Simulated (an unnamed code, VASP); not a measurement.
## SiF (F-SiSi-F chair, 1 layer): VASP beside the unnamed code

One calculation is typed for both programs; each brings its own data sets. How far apart do they land? Of the first pair: The structure shown is the start of the unnamed-code relaxation below; VASP solves that cell, so the two are compared at the walk's first step.

Calculated with the unnamed code; plane waves, with VASP 6.6.1 beside it; PBE.

### Step 1. Starting point

The cell holds 4 atoms: 2 F and 2 Si. Its edges and angles: a = 3.663 Å, b = 3.663 Å, c = 19.100 Å, α = 90.0°, β = 90.0°, γ = 120.0°. Vacuum lies along c.

### Step 2. The unnamed code: relaxation, PBE

The unnamed code runs on its default PAW (the set named soft_2) files.

The two programs are compared at the cell with which this relaxation starts, whose forces are those of its first step.

The input, input.yaml:

```yaml
crystal:
  lattice:
    - [3.663, 0.0, 0.0]
    - [-1.8315, 3.1722510541, 0.0]
    - [0.0, 0.0, 19.1]
  atoms:
    - { symbol: F, position: [0.6666666667, 0.3333333333, 0.3926701571] }
    - { symbol: Si, position: [0.6666666667, 0.3333333333, 0.4806282723] }
    - { symbol: Si, position: [0.3333333333, 0.6666666667, 0.5193717277] }
    - { symbol: F, position: [0.3333333333, 0.6666666667, 0.6073298429] }
kpoints:
  mp_grid: { grid: [12, 12, 1] }
hamiltonian:
  xc: pbe
scf:
  occupations: { method: fermi_dirac, width: 0.05 }
  convergence: { dr2_threshold: 1.0e-08 }
efield:
  axis: 3
  dipole_correction: true
  ramp_position: 0.97
  ramp_width: 0.04
relax:
  f_tol: 0.01
  cell: { fix: [c, alpha, beta] }
output:
  write_potential: true
  write_density: true
  volumetric_format: npy
```

Command:

```
$ dft run input.yaml --threads 2 --pin off --max-ram 4096MiB --backend cpu --events-out ev --progress --plain --runs-dir out
```

Numbers of over 12 decimals in the logs are rounded to 6 here.

Output:

```text
Warning: relax.cell: scf.convergence.dr2_threshold = 1e-8 eV is looser than the 4e-10 eV advised for a relaxation that steers and ends on the stress (1e-10 eV for each atom of the cell: 4). What an SCF threshold leaves in a stress goes as its square root, and in the free energy as the threshold itself, and one threshold admits the most on a small cell: [figures from the program's tests cut] Set scf.convergence.dr2_threshold to 4e-10 eV or tighter. The threshold is an SCF's pass mark: one that does not reach it within its budget of iterations ends unconverged, or closes short of it on a stop that the run arms, and scf.convergence.dr2_threshold's page says what that costs each kind of run
Engine: dft, x86_64-unknown-linux-gnu
Pseudopotentials: kind: paw
Pseudopotential: F, paw, valence charge 7, recommended cutoff 420 eV (normal), F.paw
Pseudopotential: Si, paw, valence charge 4, recommended cutoff 420 eV (normal), Si.paw
Functional definition: PBE
  parameter kappa = 0.804
  parameter beta = 0.066725
  exchange = pbe_x(kappa = kappa, mu = beta*pi^2/3)
  correlation = pbe_c(beta = beta)
Crystal: 4 atoms, lattice volume = 221.941 Å³
Basis set: ecut = 420 eV, 4323 PW (Γ), exchange–correlation on 50×50×256 points (8 copies of the dense FFT grid, shifted against one another)
Bands: 15, of which v1, the nominal top of the filled ones, is band 11 counted from 1 (10 counted from 0)
Symmetry: 6 space group operations
k-points: 19 of 144 (time reversal used)
Non-local potential: F, projectors of the file, l = 0: 2, l = 1: 2, l = 2: 1
Non-local potential: Si, projectors of the file, l = 0: 2, l = 1: 2, l = 2: 2
PAW form: soft (Blöchl's): semilocal exchange-correlation on the pseudo side does not see the compensation charge
PAW one-centre angular grid: F, 110 points (default); XC on 64 Gauss nodes
PAW one-centre angular grid: Si, 110 points (default); XC on 64 Gauss nodes
Initial density: superposition of atomic densities (neutral atoms: chi_scale 0, normalization atom), corrected by the library's trained network
Initial wavefunctions: pseudopotential atomic-orbital guess
Functional: x = pbe(κ = 0.804, μ = 0.219515), c = pbe(β = 0.066725)
SCF iter   1: F=—  HF=-2889.117567 eV  |F-HF|=—  |Δ(HF+E_count)|=         —  Δρ=2.83e-3  dr2=2.04e-2  ethr=1.77e-3  p=0.000 e·Å  D=2.62e-4 V/Å  ΔV_dip=-0.01 eV  dr2_dipole=9.15e-8  V_vac-E_F(+/−)=6.24/6.25 eV  ⟨swp⟩=8.5  Hψ=2169  notcnv=0
efield: sawtooth ramp at fractional position 0.9700 (set: `efield.ramp_position`, or a place that a band, a saddle search or an elastic batch's reference lends), width 0.0400; the density the first Hamiltonian is built on has a dipole p = 0.000 e·Å; the dipole correction subtracts the counter field D = 2.62e-4 V/Å, which shifts the + side's vacuum level by -0.01 eV against the − side's; the planar-averaged density in the ramp window peaks in size at 2.1e-5 e/Å³
preconditioner: auto → none  [insulator: Δε(μ)=0.185 eV  Ē_g=9.767 eV  σ=0.050 eV  W_gap=0.71  n_scr=10 (ndim 8)  ℏωp=10.6 eV  f_vac=0.673  D(μ)=0.10/eV (n_scr^D=0)  ε∞_Penn≈2.2]
SCF iter   2: F=—  HF=-2889.113611 eV  |F-HF|=—  |Δ(HF+E_count)|=   3.96e-3  Δρ=1.11e-3  dr2=3.47e-3  ethr=9.27e-5  p=0.000 e·Å  D=6.89e-5 V/Å  ΔV_dip=-0.00 eV  dr2_dipole=4.00e-10  V_vac-E_F(+/−)=6.47/6.47 eV  ⟨swp⟩=2.9  Hψ=657  notcnv=0
SCF iter   3: F=—  HF=-2889.114122 eV  |F-HF|=—  |Δ(HF+E_count)|=   5.10e-4  Δρ=6.33e-4  dr2=5.72e-4  ethr=1.58e-5  p=0.000 e·Å  D=1.26e-4 V/Å  ΔV_dip=-0.00 eV  dr2_dipole=1.69e-7  V_vac-E_F(+/−)=6.64/6.64 eV  ⟨swp⟩=2.5  Hψ=506  notcnv=0
SCF iter   4: F=—  HF=-2889.114171 eV  |F-HF|=—  |Δ(HF+E_count)|=   4.96e-5  Δρ=2.53e-4  dr2=1.26e-4  ethr=2.60e-6  p=-0.000 e·Å  D=-1.01e-4 V/Å  ΔV_dip=0.00 eV  dr2_dipole=1.80e-7  V_vac-E_F(+/−)=6.65/6.65 eV  ⟨swp⟩=2.0  Hψ=515  notcnv=0
SCF iter   5: F=—  HF=-2889.114199 eV  |F-HF|=—  |Δ(HF+E_count)|=   2.83e-5  Δρ=5.25e-5  dr2=5.02e-6  ethr=5.71e-7  p=0.000 e·Å  D=6.79e-5 V/Å  ΔV_dip=-0.00 eV  dr2_dipole=5.15e-8  V_vac-E_F(+/−)=6.66/6.67 eV  ⟨swp⟩=2.5  Hψ=494  notcnv=0
SCF iter   6: F=—  HF=-2889.113788 eV  |F-HF|=—  |Δ(HF+E_count)|=   4.11e-4  Δρ=3.87e-5  dr2=5.00e-6  ethr=2.28e-8  p=-0.000 e·Å  D=-2.24e-4 V/Å  ΔV_dip=0.00 eV  dr2_dipole=7.98e-7  V_vac-E_F(+/−)=6.67/6.67 eV  ⟨swp⟩=2.3  Hψ=550  notcnv=0
SCF iter   7: F=—  HF=-2889.113789 eV  |F-HF|=—  |Δ(HF+E_count)|=   5.75e-7  Δρ=7.13e-6  dr2=6.36e-8  ethr=2.27e-8  p=0.000 e·Å  D=3.96e-6 V/Å  ΔV_dip=-0.00 eV  dr2_dipole=6.66e-11  V_vac-E_F(+/−)=6.67/6.67 eV  ⟨swp⟩=2.2  Hψ=415  notcnv=0
[...]
SCF iter   6: F=-2889.590824 eV  HF=-2889.590824 eV  |F-HF|=9.49e-10  |Δ(HF+E_count)|=   1.24e-8  Δρ=1.36e-6  dr2=4.15e-9  ethr=4.55e-11  p=0.000 e·Å  D=1.79e-6 V/Å  ΔV_dip=-0.00 eV  dr2_dipole=2.95e-10  V_vac-E_F(+/−)=6.07/6.08 eV  ⟨swp⟩=8.9  Hψ=1802  notcnv=0
SCF 8 converged in 6 iterations: F = -2889.590824 eV  dr2 = 4.15e-9
relax step   8: F+E_penalty+E_count = -2889.59082354 eV  Δ(F+E_penalty+E_count) = +1.075e-3 eV  max|allowed force component| = 3.075e-3 eV/Å  Δτ_max = 0.0034 Å  P = -0.023 GPa  Ω = 260.428 Å³  energy of the carried Pulay correction = -5.636e-3 eV  fix = [c, alpha, beta]  reactions: c +0.001 GPa  (6 SCF iters, accepted)
iter 1 solved again at ethr=7.49e-7 eV; its pass at ethr=3.10e-3 eV (dr2=1.65e-4 eV) is discarded
SCF iter   1: F=—  HF=-2889.596624 eV  |F-HF|=—  |Δ(HF+E_count)|=         —  Δρ=1.58e-4  dr2=9.78e-6  ethr=7.49e-7  p=0.000 e·Å  D=1.79e-6 V/Å  ΔV_dip=-0.00 eV  dr2_dipole=2.60e-10  V_vac-E_F(+/−)=6.07/6.08 eV  ⟨swp⟩=3.3  Hψ=2969  notcnv=0
efield: sawtooth ramp at fractional position 0.9700 (set: `efield.ramp_position`, or a place that a band, a saddle search or an elastic batch's reference lends), width 0.0400; the density the first Hamiltonian is built on has a dipole p = 0.000 e·Å; the dipole correction subtracts the counter field D = 1.79e-6 V/Å, which shifts the + side's vacuum level by -0.00 eV against the − side's; the planar-averaged density in the ramp window peaks in size at 3.2e-6 e/Å³
preconditioner: auto → none  [insulator: Δε(μ)=0.684 eV  Ē_g=9.725 eV  σ=0.050 eV  W_gap=1.00  n_scr=10 (ndim 8)  ℏωp=9.8 eV  f_vac=0.695  D(μ)=0.00/eV (n_scr^D=0)  ε∞_Penn≈2.0]
SCF iter   2: F=—  HF=-2889.596925 eV  |F-HF|=—  |Δ(HF+E_count)|=   3.02e-4  Δρ=6.82e-5  dr2=4.14e-6  ethr=4.44e-8  p=-0.000 e·Å  D=-7.71e-6 V/Å  ΔV_dip=0.00 eV  dr2_dipole=3.05e-10  V_vac-E_F(+/−)=6.08/6.07 eV  ⟨swp⟩=2.0  Hψ=491  notcnv=0
SCF iter   3: F=—  HF=-2889.596983 eV  |F-HF|=—  |Δ(HF+E_count)|=   5.81e-5  Δρ=4.03e-5  dr2=9.99e-7  ethr=1.88e-8  p=0.000 e·Å  D=2.67e-6 V/Å  ΔV_dip=-0.00 eV  dr2_dipole=4.38e-10  V_vac-E_F(+/−)=6.07/6.07 eV  ⟨swp⟩=2.2  Hψ=468  notcnv=0
SCF iter   4: F=—  HF=-2889.597016 eV  |F-HF|=—  |Δ(HF+E_count)|=   3.26e-5  Δρ=3.92e-6  dr2=1.34e-8  ethr=4.54e-9  p=-0.000 e·Å  D=-8.04e-6 V/Å  ΔV_dip=0.00 eV  dr2_dipole=3.21e-10  V_vac-E_F(+/−)=6.07/6.07 eV  ⟨swp⟩=2.0  Hψ=479  notcnv=0
SCF iter   5: F=—  HF=-2889.597017 eV  |F-HF|=—  |Δ(HF+E_count)|=   1.49e-6  Δρ=2.03e-6  dr2=1.35e-8  ethr=4.55e-11  p=0.000 e·Å  D=8.33e-6 V/Å  ΔV_dip=-0.00 eV  dr2_dipole=1.81e-9  V_vac-E_F(+/−)=6.07/6.07 eV  ⟨swp⟩=12.3  Hψ=2316  notcnv=0
SCF iter   6: F=-2889.597017 eV  HF=-2889.597017 eV  |F-HF|=5.01e-8  |Δ(HF+E_count)|=   7.24e-8  Δρ=5.61e-7  dr2=5.64e-10  ethr=4.55e-11  p=-0.000 e·Å  D=-4.86e-6 V/Å  ΔV_dip=0.00 eV  dr2_dipole=4.78e-11  V_vac-E_F(+/−)=6.07/6.07 eV  ⟨swp⟩=6.7  Hψ=1884  notcnv=0
SCF 9 converged in 6 iterations: F = -2889.597017 eV  dr2 = 5.64e-10
relax step   9: F+E_penalty+E_count = -2889.59701748 eV  Δ(F+E_penalty+E_count) = -6.194e-3 eV  max|allowed force component| = 1.891e-3 eV/Å  Δτ_max = 0.0000 Å  P = -0.007 GPa  Ω = 260.428 Å³  fix = [c, alpha, beta]  reactions: c -0.004 GPa  stress off target by 8.78e-3 GPa on what of the cell is left free  SCF on the basis re-selected at this cell (its energy is not comparable with the rows above)  (6 SCF iters)
basis re-selected at this cell: Δ(F+E_penalty+E_count) = -6.194e-3 eV, ΔP = +0.016 GPa vs the last step (what re-selecting the basis moved, of the pressure what is left beyond the Pulay correction that the steps carried, after the strain that the cell walked since its last selection, with what the two solves' SCF thresholds leave and, on support functions, any second-order correction that the steps lacked; it is no m [...]
WARN: The output density's exchange-correlation potential varies sharply where the density is thin. Do not read a vacuum level from v_tot or v_xc, or from such a field of the output density. On a cell that repeats whose density bears no net charge and no dipole along the vacuum's axis use v_es (v_loc + v_h of the components); under efield.dipole_correction with no amplitude use v_es + v_field, which holds any externa [...]
SCF converged after 6 iterations
Free energy (F): -2889.597017 eV
Harris-Foulkes:  -2889.597017 eV  (|F-HF|=5.01e-8)
Internal energy: -2889.596998 eV  (E = F + TS)
E sigma→0 (E₀):  -2889.597008 eV
Entropy (-TS):   -0.000019 eV (-0.005 meV/atom)
Fermi energy:    -3.389007 eV
Dipole field:    D = 0.000003 V/Å  (p = 0.000005 e·Å, saw-weighted, corrected)
Work function:   Φ+ = 6.0746 eV   Φ− = 6.0747 eV
Levels:          The Fermi level and band energies are counted from a zero that moves with the ramp; work functions are not
--- Per-component energies (eV) ---
  E_band       = -275.855513
  E_kinetic    = 494.768162
  E_local      = -6714.347260  (includes V_loc(G=0)·N_el)
  E_nonlocal   = 197.114382
  E_hartree    = 3090.120012
  E_xc         = -269.072181
  E_vxc        = -296.753502  (∫ρ·V_xc dr)
  E_paw        = -1426.365147  (= ΣΔE_a)
  E_vpaw       = -136.881174  (= ΣTr[D̂ρ^β])
  E_aug_tail   = 0.004127  (compensation charges beyond the density's cutoff)
  E_efield     = 0.000000  (sawtooth field / dipole correction)
  E_vefield    = -0.000014  (∫n·V_field dr)
  E_ewald      = 1738.180907
  E_smearing   = -0.000019  (= −TS)
  E_closure    = -0.000000  (closes the sum)
  Σ components = -2889.597017   (vs F -2889.597017, Δ=0.00e0)
--- Forces (eV/Å), atoms counted from 1 ---
  atom   1  F      0.00000000     0.00000000     0.00189029
  atom   2  Si     0.00000000     0.00000000    -0.00062081
  atom   3  Si     0.00000000    -0.00000000     0.00061425
  atom   4  F      0.00000000    -0.00000000    -0.00188633
  max |Σ_I F_I| component: 2.60e-6 eV/Å
--- Stress (GPa, compression-positive) ---
       -0.008780       0.000000      -0.000000
       -0.000000      -0.008780       0.000000
       -0.000000       0.000000      -0.004217
  P = ⅓ Tr σ = -0.0073 GPa (-0.073 kbar)
--- Band table (eV; the first three rows and the last of 19) ---
  k-point 0: bands = [... 7 lower, -8.7585, -8.7585, -3.7541, -3.7541, -3.0698, -0.0963, -0.0472, -0.0472]
  k-point 1: bands = [... 7 lower, -8.7608, -8.7458, -4.3359, -3.8743, -2.7821, -0.2109, 0.2295, 0.3615]
  k-point 2: bands = [... 7 lower, -8.7678, -8.7114, -5.2869, -4.1461, -2.4270, -0.5382, 0.9649, 1.3997]
  k-point 18: bands = [... 7 lower, -8.9561, -7.9835, -7.9835, -6.2078, 0.6645, 0.6645, 2.4662, 2.4678]
--- Relaxed structure (7 steps of the walk, 7 accepted, 2 SCFs on fresh bases) ---
  F+E_penalty+E_count = -2889.59701748 eV   max|allowed force component| = 1.891e-3 eV/Å   (the final SCF, on the basis selected at the relaxed cell)
  cell:  # Å, volume = 260.4276 Å³
    - [3.967907, 0.0, 0]
    - [-1.983953, 3.436308, 0]
    - [0, 0, 19.1]
  atoms:
    - { symbol: F, position: [0.666667, 0.333333, 0.396455] }
    - { symbol: Si, position: [0.666667, 0.333333, 0.481668] }
    - { symbol: Si, position: [0.333333, 0.666667, 0.518332] }
    - { symbol: F, position: [0.333333, 0.666667, 0.603545] }
```

The job ended after 23 s (2 threads of Intel Xeon Platinum 8375C at 2.90GHz (Ice Lake), shared host; peak memory 0.51 GiB).

### Step 3. VASP: single point, PBE, start cell, pair 1

The same cell, functional, mesh and smearing now go to VASP, with its own data sets.

Lines of VASP's logs that name or quote its potential files are left out.

The input, INCAR:

```
SYSTEM = SiF
PREC = Accurate
ENCUT = 520
EDIFF = 1E-06
NELM = 120
ISMEAR = -1
SIGMA = 0.05
LREAL = .FALSE.
ALGO = Normal
GGA = PE
NBANDS = 17
LORBIT = 11
LWAVE = .FALSE.
LCHARG = .FALSE.
ISIF = 2
LDIPOL = .TRUE.
IDIPOL = 3
DIPOL = 0.5 0.5 0.5
LVHAR = .TRUE.
LASPH = .TRUE.
GGA_COMPAT = .FALSE.
EFERMI = MIDGAP
NELMDL = -8
```

The input, POSCAR:

```
SiF
1.0
    3.6630000000      0.0000000000      0.0000000000
   -1.8315000000      3.1722510000      0.0000000000
    0.0000000000      0.0000000000     19.1000000000
F Si
2 2
Direct
    0.6666666667      0.3333333333      0.3926701571
    0.3333333334      0.6666666666      0.6073298429
    0.6666666667      0.3333333333      0.4806282723
    0.3333333334      0.6666666666      0.5193717277
```

The input, KPOINTS:

```
Automatic mesh
0
Gamma
12 12 1
0 0 0
```

Potentials, in the order of the species: F and Si (PBE family, release 64).

Command:

```
$ mpirun -np 1 vasp_std
```

Output:

```text
[banner, memory and clock lines left out]
running    1 mpi-ranks, on    1 nodes
 distrk:  each k-point on    1 cores,    1 groups
 distr:  one band on    1 cores,    1 groups

 POSCAR found type information on POSCAR F Si
 POSCAR found :  2 types and       4 ions
 LDA part: xc-table for (Slater+PW92), standard interpolation
 POSCAR, INCAR and KPOINTS ok, starting setup
 FFT: planning ... GRIDC
 FFT: planning ... GRID_SOFT
 FFT: planning ... GRID
 WAVECAR not read
 entering main loop
       N       E                     dE             d eps       ncg     rms          rms(c)
DAV:   1     0.188690578586E+03    0.18869E+03   -0.85743E+03   670   0.965E+02
DAV:   2     0.228702736189E+01   -0.18640E+03   -0.18006E+03   881   0.228E+02
DAV:   3    -0.215976466723E+02   -0.23885E+02   -0.23788E+02   745   0.975E+01
DAV:   4    -0.219667547785E+02   -0.36911E+00   -0.36833E+00   939   0.138E+01
DAV:   5    -0.219710637822E+02   -0.43090E-02   -0.43016E-02   857   0.140E+00
DAV:   6    -0.219711803680E+02   -0.11659E-03   -0.11657E-03   964   0.205E-01
DAV:   7    -0.219711829110E+02   -0.25430E-05   -0.25406E-05   898   0.245E-02
DAV:   8    -0.219711829564E+02   -0.45421E-07   -0.46188E-07   830   0.314E-03    0.949E+00
DAV:   9    -0.208132517709E+02    0.11579E+01   -0.45005E+00   702   0.190E+01    0.560E+00
DAV:  10    -0.207614489571E+02    0.51803E-01   -0.25088E-01   797   0.417E+00    0.246E+00
DAV:  11    -0.207438562519E+02    0.17593E-01   -0.57756E-02   787   0.210E+00    0.639E-01
DAV:  12    -0.207461876575E+02   -0.23314E-02   -0.99466E-03   786   0.740E-01    0.142E-01
DAV:  13    -0.207471345273E+02   -0.94687E-03   -0.96480E-04   861   0.221E-01    0.100E-01
DAV:  14    -0.207477494013E+02   -0.61487E-03   -0.51453E-04   845   0.167E-01    0.177E-02
DAV:  15    -0.207478352637E+02   -0.85862E-04   -0.20687E-05   949   0.398E-02    0.107E-02
DAV:  16    -0.207480724021E+02   -0.23714E-03   -0.72811E-05   834   0.575E-02    0.957E-03
DAV:  17    -0.207481337771E+02   -0.61375E-04   -0.10063E-05   909   0.188E-02    0.505E-03
DAV:  18    -0.207481905335E+02   -0.56756E-04   -0.15762E-05   815   0.218E-02    0.325E-03
DAV:  19    -0.207481906634E+02   -0.12994E-06   -0.49767E-07   717   0.461E-03
   1 F= -.20748191E+02 E0= -.20747615E+02  d E =-.115040E-02
```

[end of part 1 of 2]

[Lines on the potential files, build, host, timing and source positions are cut from VASP's logs without a mark.]

[Logs are printed without paths, hosts, clocks, repeated set-up lines and the standing remarks that a program may print on its own settings, such as how far it seeks lower states.]

[Hosts, paths, dates, database ids (printed as entryN), source tags and the programs' standing remarks are cut or masked in the printed files.]

[VASP runs that did not converge can be left out without a line of their own.]
